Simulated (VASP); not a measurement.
```
SrTe
1.0
    0.00000     3.36179     3.36179
    3.36179     0.00000     3.36179
    3.36179     3.36179     0.00000
Sr Te
1 1
Direct
  0.00000   0.00000   0.00000
  0.50000   0.50000   0.50000
```

These are PBE GGA, VASP's PBE PAW potentials (set 64) (plane waves; VASP) values and carry that method's errors. Run with 480 eV cut-off, 8×8×8 Γ-centred mesh, Gaussian smearing of 0.050 eV, potentials Sr_sv Te.

Unless said otherwise, spin-orbit coupling is left out, though it shifts the bands of the heavy elements here.

Each row applies one change to this cell, which was relaxed at other settings and keeps the small stress of the first row; at a fixed cut-off the stress holds a Pulay part, so it need not integrate to ΔE exactly. Stress is in GPa, positive when the cell is compressed; gaps are those on the k-mesh, and 0.00 means metallic.

```json
[
 {"change": "none", "ΔE (meV/atom)": "0.0", "σxx": "0.00", "σyy": "0.00", "σzz": "0.00", "largest shear component, with its sign (GPa)": "0.00", "largest force (eV/Å)": "0.000", "gap (eV)": "1.77"},
 {"change": "shear strain γ_xy = +0.5 %", "ΔE (meV/atom)": "0.0", "σxx": "0.00", "σyy": "0.00", "σzz": "0.00", "largest shear component, with its sign (GPa)": "-0.07", "largest force (eV/Å)": "0.000", "gap (eV)": "1.75"},
 {"change": "shear strain γ_xy = -0.5 %", "ΔE (meV/atom)": "0.0", "σxx": "0.00", "σyy": "0.00", "σzz": "0.00", "largest shear component, with its sign (GPa)": "0.07", "largest force (eV/Å)": "0.000", "gap (eV)": "1.75"},
 {"change": "shear strain γ_xy = +1.0 %", "ΔE (meV/atom)": "0.2", "σxx": "0.00", "σyy": "0.00", "σzz": "0.00", "largest shear component, with its sign (GPa)": "-0.15", "largest force (eV/Å)": "0.000", "gap (eV)": "1.74"},
 {"change": "shear strain γ_xy = -1.0 %", "ΔE (meV/atom)": "0.2", "σxx": "0.00", "σyy": "0.00", "σzz": "0.00", "largest shear component, with its sign (GPa)": "0.15", "largest force (eV/Å)": "0.000", "gap (eV)": "1.74"},
 {"change": "shear strain γ_xy = +1.5 %", "ΔE (meV/atom)": "0.4", "σxx": "0.01", "σyy": "0.01", "σzz": "0.00", "largest shear component, with its sign (GPa)": "-0.22", "largest force (eV/Å)": "0.000", "gap (eV)": "1.73"},
 {"change": "shear strain γ_xy = -1.5 %", "ΔE (meV/atom)": "0.4", "σxx": "0.01", "σyy": "0.01", "σzz": "0.00", "largest shear component, with its sign (GPa)": "0.22", "largest force (eV/Å)": "0.000", "gap (eV)": "1.73"},
 {"change": "shear strain γ_xy = +2.0 %", "ΔE (meV/atom)": "0.7", "σxx": "0.01", "σyy": "0.01", "σzz": "0.00", "largest shear component, with its sign (GPa)": "-0.30", "largest force (eV/Å)": "0.000", "gap (eV)": "1.72"},
 {"change": "shear strain γ_xy = -2.0 %", "ΔE (meV/atom)": "0.7", "σxx": "0.01", "σyy": "0.01", "σzz": "0.00", "largest shear component, with its sign (GPa)": "0.30", "largest force (eV/Å)": "0.000", "gap (eV)": "1.72"},
 {"change": "shear strain γ_xy = +2.5 %", "ΔE (meV/atom)": "1.1", "σxx": "0.01", "σyy": "0.01", "σzz": "0.00", "largest shear component, with its sign (GPa)": "-0.37", "largest force (eV/Å)": "0.000", "gap (eV)": "1.70"},
 {"change": "shear strain γ_xy = -2.5 %", "ΔE (meV/atom)": "1.1", "σxx": "0.01", "σyy": "0.01", "σzz": "0.00", "largest shear component, with its sign (GPa)": "0.37", "largest force (eV/Å)": "0.000", "gap (eV)": "1.70"},
 {"change": "shear strain γ_xy = +3.0 %", "ΔE (meV/atom)": "1.6", "σxx": "0.01", "σyy": "0.01", "σzz": "-0.01", "largest shear component, with its sign (GPa)": "-0.44", "largest force (eV/Å)": "0.000", "gap (eV)": "1.69"},
 {"change": "shear strain γ_xy = -3.0 %", "ΔE (meV/atom)": "1.6", "σxx": "0.01", "σyy": "0.01", "σzz": "-0.01", "largest shear component, with its sign (GPa)": "0.44", "largest force (eV/Å)": "0.000", "gap (eV)": "1.69"}
]
```

Failed runs are left out, and for metals the shear rows, which the mesh's noise covers.

The compound is SrTe in the rock salt structure.
